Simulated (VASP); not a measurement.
Method: SCAN meta-GGA, VASP's PBE PAW potentials (set 64) (plane waves; VASP).

VASP input:

### KPOINTS
```
Automatic mesh
0
Gamma
7 7 7
0 0 0
```

File POSCAR:
```
TlCl
1
    3.7426468478     0.0000000000     0.0000000000
    0.0000000000     3.7426468478     0.0000000000
    0.0000000000     0.0000000000     3.7426468478
Tl Cl
1 1
Direct
  0.0000000000   0.0000000000   0.0000000000
  0.5000000000   0.5000000000   0.5000000000
```

INCAR:
```
ISIF=2   ! forces and stress, cell fixed
SIGMA=0.05
ISMEAR=0   ! Gaussian
EDIFF=1E-7   ! SCF stop (eV)
PREC=Accurate
LWAVE=.FALSE.
NELM=100
LMIXTAU=.TRUE.
METAGGA=SCAN
LCHARG=.FALSE.
LMAXMIX=4   ! l cut-off of mixed one-centre charges
ALGO=Normal   ! blocked Davidson
SYSTEM=TlCl
LASPH=.TRUE.   ! aspherical one-centre terms
LREAL=.FALSE.
ENCUT=520
```

POTCAR, in this order: Tl_d Cl (PBE.64 set). Program: vasp_std.

The run wrote:

File OSZICAR:
```
       N       E                     dE             d eps       ncg     rms          rms(c)
DAV:   1     0.180679671256E+02    0.18068E+02   -0.10502E+04   592   0.130E+03
DAV:   2    -0.843384443738E+02   -0.10241E+03   -0.99087E+02   710   0.258E+02
DAV:   3    -0.881519355935E+02   -0.38135E+01   -0.38070E+01   620   0.468E+01
DAV:   4    -0.881764996315E+02   -0.24564E-01   -0.24563E-01   674   0.444E+00
DAV:   5    -0.881767974949E+02   -0.29786E-03   -0.29786E-03   626   0.468E-01    0.379E+00
DAV:   6    -0.818092123973E+02    0.63676E+01   -0.32501E+00   560   0.190E+01    0.380E+00
DAV:   7    -0.823110796071E+02   -0.50187E+00   -0.45533E-01   560   0.738E+00    0.180E+00
DAV:   8    -0.824562286735E+02   -0.14515E+00   -0.33551E-01   572   0.527E+00    0.986E-01
DAV:   9    -0.823980195526E+02    0.58209E-01   -0.14403E-01   560   0.414E+00    0.554E-01
DAV:  10    -0.823969144179E+02    0.11051E-02   -0.44823E-02   572   0.238E+00    0.376E-01
DAV:  11    -0.824060244236E+02   -0.91100E-02   -0.14060E-02   572   0.145E+00    0.169E-01
DAV:  12    -0.824064194542E+02   -0.39503E-03   -0.73257E-04   614   0.226E-01    0.105E-01
DAV:  13    -0.824067144800E+02   -0.29503E-03   -0.12004E-03   572   0.485E-01    0.388E-02
DAV:  14    -0.824071183652E+02   -0.40389E-03   -0.53688E-04   572   0.354E-01    0.873E-03
DAV:  15    -0.824071324635E+02   -0.14098E-04   -0.21961E-05   584   0.604E-02    0.652E-03
DAV:  16    -0.824071273885E+02    0.50750E-05   -0.96136E-06   590   0.403E-02    0.399E-03
DAV:  17    -0.824071271641E+02    0.22443E-06   -0.37471E-06   572   0.282E-02    0.175E-03
DAV:  18    -0.824071285101E+02   -0.13460E-05   -0.78389E-07   590   0.107E-02    0.136E-03
DAV:  19    -0.824071286097E+02   -0.99660E-07   -0.15662E-07   478   0.547E-03
   1 F= -.82407129E+02 E0= -.82407129E+02  d E =-.134521E-12
```

### OUTCAR
```
------------------------ aborting loop because EDIFF is reached ----------------------------------------
  FORCE on cell =-STRESS in cart. coord.  units (eV):
  Direction    XX          YY          ZZ          XY          YZ          ZX
  --------------------------------------------------------------------------------------
  Total        0.7011125      0.7011125      0.7011125      0.0000000      0.0000000     -0.0000000
  in kB       21.4270194     21.4270194     21.4270194      0.0000000      0.0000000     -0.0000000
  external PRESSURE =      21.4270194 kB  Pullay stress =       0.0000000 kB
  volume of cell :       52.42
      direct lattice vectors                 reciprocal lattice vectors
     3.742646848  0.000000000  0.000000000     0.267190585  0.000000000  0.000000000
     0.000000000  3.742646848  0.000000000     0.000000000  0.267190585  0.000000000
     0.000000000  0.000000000  3.742646848     0.000000000  0.000000000  0.267190585
 POSITION                                       TOTAL-FORCE (eV/Angst)
 -----------------------------------------------------------------------------------
      0.00000      0.00000      0.00000         0.000000      0.000000      0.000000
      1.87132      1.87132      1.87132         0.000000      0.000000      0.000000
 -----------------------------------------------------------------------------------
    total drift:                               -0.000000      0.000000      0.000000
  FREE ENERGIE OF THE ION-ELECTRON SYSTEM (eV)
  ---------------------------------------------------
  free  energy   TOTEN  =       -82.4071286097 eV

  energy  without entropy=      -82.4071286097  energy(sigma->0) =      -82.40712861
```
(Selected blocks of OUTCAR.)

### OUTCAR
```
 val. band max:        2.9597969351   @ k =   0.4286   0.0000   0.0000

 cond. band min:       5.7460132531   @ k =   0.4286   0.0000   0.0000


 Fermi energy:         3.1944402237

 k-point     1 :       0.0000    0.0000    0.0000
  band No.  band energies     occupation
      1     -11.6979      2.00000
      2      -7.1442      2.00000
      3      -7.1442      2.00000
      4      -6.8478      2.00000
      5      -6.8478      2.00000
      6      -6.8478      2.00000
      7      -1.6451      2.00000
      8       1.2641      2.00000
      9       1.2641      2.00000
     10       1.2641      2.00000
     11      11.5072      0.00000
     12      11.5072      0.00000
     13      11.5690      0.00000
     14      11.5690      0.00000

 k-point     2 :       0.1429    0.0000    0.0000
  band No.  band energies     occupation
      1     -11.6423      2.00000
      2      -7.1406      2.00000
      3      -7.1031      2.00000
      4      -6.8683      2.00000
      5      -6.8683      2.00000
      6      -6.8459      2.00000
      7      -1.9156      2.00000
      8       1.3548      2.00000
      9       1.3548      2.00000
     10       1.5098      2.00000
     11       9.6481      0.00000
     12      11.2775      0.00000
     13      11.2775      0.00000
     14      11.6222      0.00000

 k-point     3 :       0.2857    0.0000    0.0000
  band No.  band energies     occupation
      1     -11.5113      2.00000
      2      -7.1325      2.00000
      3      -7.0153      2.00000
      4      -6.9139      2.00000
      5      -6.9139      2.00000
      6      -6.8418      2.00000
      7      -2.4447      2.00000
      8       1.5680      2.00000
      9       1.5680      2.00000
     10       2.1432      2.00000
     11       7.4680      0.00000
     12      10.6354      0.00000
     13      10.6354      0.00000
     14      11.9344      0.00000

 k-point     4 :       0.4286    0.0000    0.0000
  band No.  band energies     occupation
...
```

Unless said otherwise, spin-orbit coupling is left out, though it shifts the bands of the heavy elements here.

The compound is TlCl in the CsCl type structure. This cell is one point of a volume scan, at 0.94 of the reference volume.
